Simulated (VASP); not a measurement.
VASP runs on WS2 share one base input (PBE GGA, plane waves, VASP's PBE PAW potentials (set 64)) and change the settings named in each case.

**POSCAR**
```
WS2
1
    3.5895320000     0.0000000000     0.0000000000
   -1.7947660000     3.1086260000     0.0000000000
    0.0000000000     0.0000000000    16.9184800000
W S
1 2
Direct
  0.0000000000   0.0000000000   0.5000000000
  0.3333330000   0.6666670000   0.5862510000
  0.6666670000   0.3333330000   0.4137490000
```

**INCAR**
```
SYSTEM = WS2
PREC = Accurate
ENCUT = 300
EDIFF = 1E-6
NELM = 100
ALGO = Normal
LREAL = .FALSE.
LASPH = .TRUE.
ISMEAR = -1
SIGMA = 0.05
GGA = PE
LMAXMIX = 6
LWAVE = .FALSE.
LCHARG = .FALSE.
ISIF = 2
```

KPOINTS:
```
Regular mesh
0
Gamma
7 7 1
0 0 0
```

POTCAR, in this order: W_sv S (PBE.64 set). Program: vasp_std.

| change | E(σ→0) (eV/atom) | largest force (eV/Å) | −TS (eV) |
|---|---|---|---|
| base run | -7.3518 | 0.957 | -0.0179 |
| GGA = PS | -7.7697 | 1.277 | -0.0174 |
| GGA_COMPAT = .FALSE., LNONCOLLINEAR = .TRUE., LSORBIT = .TRUE., MAGMOM = 0.0 0.0 0.0 0.0 0.0 0.0 0.0 0.0 0.0, program vasp_ncl | -7.6226 | 0.915 | -0.0173 |
| KPOINTS 1×1×1 Γ-centred mesh | -5.0333 | 4.151 | -0.1466 |
| LDAU = .TRUE., LDAUJ = 0 0, LDAUL = 2 -1, LDAUTYPE = 2, LDAUU = 5.0 0 | -5.6044 | 0.717 | -0.0088 |
 Energies of different potentials or functionals have different zeros.  The cell holds a wide vacuum, so values per volume refer to the whole cell. Unless said otherwise, spin-orbit coupling is left out, though it shifts the bands of the heavy elements here.

Left out are runs that ran out of time, are held back, or changed the cell or the kind of run, fixed moments of cells without a moment, rows past the twelfth, gaps on odd meshes, pressures of charged cells and columns that move by less than the noise.

The cell is a hypothetical single sheet of WS2 with vacuum, in the octahedral 1T form (P-3m1) and not the stable trigonal-prismatic 1H form. Its in-plane lattice is stretched well past that of real WS2, and neither cell nor atoms were relaxed.
